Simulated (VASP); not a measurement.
# TiMoAs2 (P-3m1) in VASP: single point with PBE

Aim: the single point of TiMoAs2 with PBE.

Program: VASP 6.6.1. These are calculated values, not measurements. Logs are shortened: lines on timing, memory, paths and dates and some standing lists are left out, and cuts for length are marked.

### Step 1. The cell of the first run

Symmetry: P-3m1, No. 164, trigonal system. Conventional cell: a = 3.701 Å, b = 3.701 Å, c = 6.097 Å, α = 90.00°, β = 90.00°, γ = 120.00°. Ti (site symmetry -3m) has 6 As at 2.60 Å and 2 Mo at 3.05 Å within 3.4 Å. Mo (site symmetry -3m) has 6 As at 2.65 Å and 2 Ti at 3.05 Å within 3.5 Å. Within 3.4 Å of As (site symmetry 3m) lie 3 Ti at 2.60 Å and 3 Mo at 2.65 Å.

### Step 2. Single point, PBE

Contents of INCAR:

```
  PREC = Accurate
  ENCUT = 500
  EDIFF = 1E-6
  ISMEAR = 0
  SIGMA = 0.1
  LREAL = F
  LASPH = T
  NELM = 120
  ALGO = Normal
  ISIF = 2
  LWAVE = F
  LCHARG = F
  GGA = PE
  NBANDS = 26
  GGA_COMPAT = F
```

Contents of KPOINTS:

```
regular mesh
0
Gamma
  6 6 4
```

Contents of POSCAR:

```
TiMoAs2
1.0
    3.7010821400      0.0000000000      0.0000000000
   -1.8505410700      3.2052311500      0.0000000000
    0.0000000000      0.0000000000      6.0970726100
Ti Mo As
1 1 2
Direct
    0.0000000000      0.0000000000      0.5000000000
    0.0000000000      0.0000000000      0.0000000000
    0.3333333300      0.6666666700      0.7429386700
    0.6666666700      0.3333333300      0.2570613300
```

Potentials or basis: VASP PAW PBE potentials, release 64 (Ti_sv, Mo_sv, As).

On the command line:

```sh
$ cat potpaw_PBE.64/Ti_sv/POTCAR potpaw_PBE.64/Mo_sv/POTCAR potpaw_PBE.64/As/POTCAR > POTCAR
$ mpirun -np 1 vasp_std > vasp.out
```

OUTCAR:

```text
PREC = Accurate
   ENCUT = 500
   EDIFF = 1E-6
   ISMEAR = 0
   LREAL = F
   LASPH = T
   NELM = 120
   ISIF = 2
   GGA = PE

 ion  position               nearest neighbor table
   1  0.000  0.000  0.500-   3 2.60   4 2.60   3 2.60   4 2.60   4 2.60   3 2.60   2 3.05   2 3.05

   2  0.000  0.000  0.000-   3 2.65   4 2.65   3 2.65   4 2.65   4 2.65   3 2.65   1 3.05   1 3.05

   3  0.333  0.667  0.743-   1 2.60   1 2.60   1 2.60   2 2.65   2 2.65   2 2.65
   4  0.667  0.333  0.257-   1 2.60   1 2.60   1 2.60   2 2.65   2 2.65   2 2.65

  LATTYP: Found a hexagonal cell.
 ALAT       =     3.7010821400
 C/A-ratio  =     1.6473756538

  Lattice vectors:

 A1 = (   3.7010821400,   0.0000000000,   0.0000000000)
 A2 = (  -1.8505410700,   3.2052311500,   0.0000000000)
 A3 = (   0.0000000000,   0.0000000000,   6.0970726100)

Analysis of symmetry for initial positions (statically):
=====================================================================
 Subroutine PRICEL returns:
 Original cell was already a primitive cell.

 Routine SETGRP: Setting up the symmetry group for a
 hexagonal supercell.

 Subroutine GETGRP returns: Found 12 space group operations
 (whereof 12 operations were pure point group operations)
 out of a pool of 24 trial point group operations.

The static configuration has the point symmetry D_3d.

Analysis of symmetry for dynamics (positions and initial velocities):
=====================================================================
 Subroutine PRICEL returns:
 Original cell was already a primitive cell.

 Routine SETGRP: Setting up the symmetry group for a
 hexagonal supercell.

 Subroutine GETGRP returns: Found 12 space group operations
 (whereof 12 operations were pure point group operations)
 out of a pool of 24 trial point group operations.

The dynamic configuration has the point symmetry D_3d.

 Subroutine INISYM returns: Found 12 space group operations
 (whereof 12 operations are pure point group operations),
 and found     1 'primitive' translations

----------------------------------------------------------------------------------------

                                     Primitive cell

  volume of cell :      72.3285

[... 87 lines left out ...]
   LSORBIT =      F    spin-orbit coupling
   LASPH  =      T    aspherical Exc in radial PAW
   ENCUT  =  500.0 eV  36.75 Ry    6.06 a.u.   6.75  6.75 11.12*2*pi/ulx,y,z
   NELM   =    120;   NELMIN=  2; NELMDL= -5     # of ELM steps
   EDIFF  = 0.1E-05   stopping-criterion for ELM
   LREAL  =      F    real-space projection
   EDIFFG = 0.1E-04   stopping-criterion for IOM
   NSW    =      0    number of steps for IOM
   IBRION =     -1    ionic relax: 0-MD 1-quasi-New 2-CG
   NFREE  =      0    steps in history (QN), initial steepest desc. (CG)
   ISIF   =      2    stress and relaxation
   ISYM   =      2    0-nonsym 1-usesym 2-fastsym
   POTIM  = 0.5000    time-step for ionic-motion
   TEBEG  =    0.0;   TEEND  =   0.0 temperature during run
   PSTRESS=    0.0 pullay stress
   NELECT =      36.0000    total number of electrons
   NUPDOWN=      -1.0000    fix difference up-down
   EMIN   =  10.00;   EMAX   =-10.00  energy-range for DOS
   EFERMI =   0.00;   METHOD = LEGACY
   ISMEAR =     0;   SIGMA  =   0.10  broadening in eV -4-tet -1-fermi 0-gaus
   EFERMI_NEDOS =   21; number of points for ismear=-14 and -15
   IALGO  =     38    algorithm
   IMIX   =      4    mixing-type and parameters
     AMIX     =   0.40;   BMIX     =  1.00
     AMIX_MAG =   1.60;   BMIX_MAG =  1.00
  volume/ion in A,a.u.               =      18.08       122.02
  Fermi-wavevector in a.u.,A,eV,Ry     =   1.297396  2.451723 22.901817  1.683236
  Thomas-Fermi vector in A             =   2.428791
   LORBIT       =      0    0 simple, 1 ext, 2 COOP (PROOUT), +10 PAW based schemes
   GGA     = PE    functional components
   LHFCALC =     F    Hartree Fock is set to
   AEXX    =    0.0000 exact exchange contribution
   IVDW    =     0    specifies the selected vdW correction
   LEPSILON=     F    determine dielectric tensor
   LRPA    =     F    only Hartree local field effects (RPA)
 non-spin polarized calculation
 Gauss-broadening in eV      SIGMA  =   0.10
  energy-cutoff  :      500.00
  volume of cell :       72.33
 maximum number of plane-waves:      1848
 NGX is ok and might be reduce to    28
   NGX = 13   NGY = 13   NGZ = 23

 number of electron      36.0000005 magnetization

 Free energy of the ion-electron system (eV)
  ---------------------------------------------------
  ext. energy  EPLUGINS =         0.00000000
  ---------------------------------------------------
  free energy    TOTEN  =       -29.79365706 eV

  energy without entropy =      -29.77144630  energy(sigma->0) =      -29.78255168

 E-fermi :   8.0644     XC(G=0): -11.3103

 val. band max:        8.0271596630   @ k =   0.0000   0.1667   0.2500
 cond. band min:       8.0740848908   @ k =   0.0000   0.0000   0.2500
 fundamental gap:      0.0469252278
 Fermi energy:         8.0644416874

 k-point     1 :       0.0000    0.0000    0.0000
  band No.  band energies     occupation
      1     -53.2331      2.00000
      2     -49.1688      2.00000
      3     -27.3172      2.00000
      4     -27.3172      2.00000
      5     -27.3063      2.00000
      6     -25.4728      2.00000
[... 685 lines left out ...]
     25      12.9791      0.00000
     26      12.9791      0.00000

------------------------ aborting loop because EDIFF is reached ----------------------------------------

  FORCE on cell =-STRESS in cart. coord.  units (eV):
  Direction    XX          YY          ZZ          XY          YZ          ZX
  --------------------------------------------------------------------------------------
  -------------------------------------------------------------------------------------
  Total       -3.0574593     -3.0574593     -0.9440908      0.0000000     -0.0000000      0.0000000
  in kB      -67.7269982    -67.7269980    -20.9129318      0.0000000     -0.0000000      0.0000000
  external PRESSURE =     -52.1223093 kB  Pullay stress =       0.0000000 kB

 VOLUME and BASIS-vectors are now :
 -----------------------------------------------------------------------------
  energy-cutoff  :      500.00
  volume of cell :       72.33
      direct lattice vectors                 reciprocal lattice vectors
     3.701082140  0.000000000  0.000000000     0.270191247  0.155994990  0.000000000
    -1.850541070  3.205231150  0.000000000     0.000000000  0.311989979  0.000000000
     0.000000000  0.000000000  6.097072610     0.000000000  0.000000000  0.164013136

 POSITION                                       TOTAL-FORCE (eV/Angst)
 -----------------------------------------------------------------------------------
      0.00000      0.00000      3.04854         0.000000      0.000000      0.000000
      0.00000      0.00000      0.00000         0.000000      0.000000      0.000000
     -0.00000      2.13682      4.52975        -0.000000      0.000000      0.662115
      1.85054      1.06841      1.56732        -0.000000      0.000000     -0.662115
 -----------------------------------------------------------------------------------
    total drift:                               -0.000000     -0.000000      0.000000

  FREE ENERGIE OF THE ION-ELECTRON SYSTEM (eV)
  ---------------------------------------------------
  free  energy   TOTEN  =       -29.7936570570 eV

  energy  without entropy=      -29.7714463038  energy(sigma->0) =      -29.78255168
```

OSZICAR:

```text
N       E                     dE             d eps       ncg     rms          rms(c)
DAV:   1     0.350736508827E+03    0.35074E+03   -0.17200E+04  1248   0.138E+03
DAV:   2    -0.206579704261E+01   -0.35280E+03   -0.34270E+03  1278   0.407E+02
DAV:   3    -0.306212627788E+02   -0.28555E+02   -0.27833E+02  2024   0.994E+01
DAV:   4    -0.326211017684E+02   -0.19998E+01   -0.19852E+01  1692   0.206E+01
DAV:   5    -0.327017661862E+02   -0.80664E-01   -0.80651E-01  1792   0.325E+00    0.165E+01
DAV:   6    -0.302367724868E+02    0.24650E+01   -0.17394E+01  1574   0.308E+01    0.640E+00
DAV:   7    -0.308921395986E+02   -0.65537E+00   -0.15969E+01  1618   0.219E+01    0.809E+00
DAV:   8    -0.298325962190E+02    0.10595E+01   -0.48982E+00  1570   0.856E+00    0.280E+00
DAV:   9    -0.298006050258E+02    0.31991E-01   -0.33808E-01  1648   0.372E+00    0.115E+00
DAV:  10    -0.297941202970E+02    0.64847E-02   -0.41208E-02  1662   0.129E+00    0.410E-01
DAV:  11    -0.297937195745E+02    0.40072E-03   -0.80363E-03  1738   0.640E-01    0.921E-02
DAV:  12    -0.297936623282E+02    0.57246E-04   -0.63507E-04  1480   0.208E-01    0.310E-02
DAV:  13    -0.297936559006E+02    0.64276E-05   -0.49896E-05  1664   0.495E-02    0.628E-03
DAV:  14    -0.297936570638E+02   -0.11632E-05   -0.21938E-06  1244   0.120E-02    0.351E-03
DAV:  15    -0.297936570570E+02    0.68144E-08   -0.29154E-07   702   0.397E-03
   1 F= -.29793657E+02 E0= -.29782552E+02  d E =-.222108E-01
```

stdout:

```text
POSCAR found type information on POSCAR TiMoAs
 POSCAR found :  3 types and       4 ions
 scaLAPACK will be used
 LDA part: xc-table for (Slater+PW92), standard interpolation
 POSCAR, INCAR and KPOINTS ok, starting setup
 FFT: planning ... GRIDC
 FFT: planning ... GRID_SOFT
 FFT: planning ... GRID
 WAVECAR not read
 entering main loop
```

Run time: 57 s. Hardware: 1 thread of Intel Xeon 8481C, shared host; peak memory 0.21 GiB.

What came out:

```yaml
Free_energy: -29.7937 eV
Pressure: -5.2 GPa
Largest_force: 0.662 eV/Å
Band_gap_on_the_k_mesh: zero (bands 18 and 19 overlap by 0.43 eV)
```

Forces on the atoms (eV/Å):
```
Ti   0.000  0.000  0.000
Mo   0.000  0.000  0.000
As   0.000  0.000  0.662
As   0.000  0.000 -0.662
```

Levels at points of the mesh, in eV from the Fermi level:
```
           k point  band 14  band 15  band 16  band 17  band 18  band 19  band 20  band 21  band 22  band 23
(0.00, 0.00, 0.00)    -2.22    -1.10    -1.10    -0.48    -0.48     0.46     0.55     0.55     1.20     1.20
(0.50, 0.00, 0.00)    -3.61    -3.02    -2.30    -1.54     0.03     0.30     0.71     0.84     1.40     1.79
(0.00, 0.00, 0.50)    -2.99    -2.16    -2.16    -0.77    -0.77     0.16     0.41     0.41     0.91     3.61
(0.50, 0.00, 0.50)    -3.22    -2.60    -2.39    -1.50    -0.26     0.36     0.83     1.27     1.55     2.43
```

Caveat: the cell stands under tension.

The gap in the log of VASP goes by the Fermi energy; the results here count the filled bands.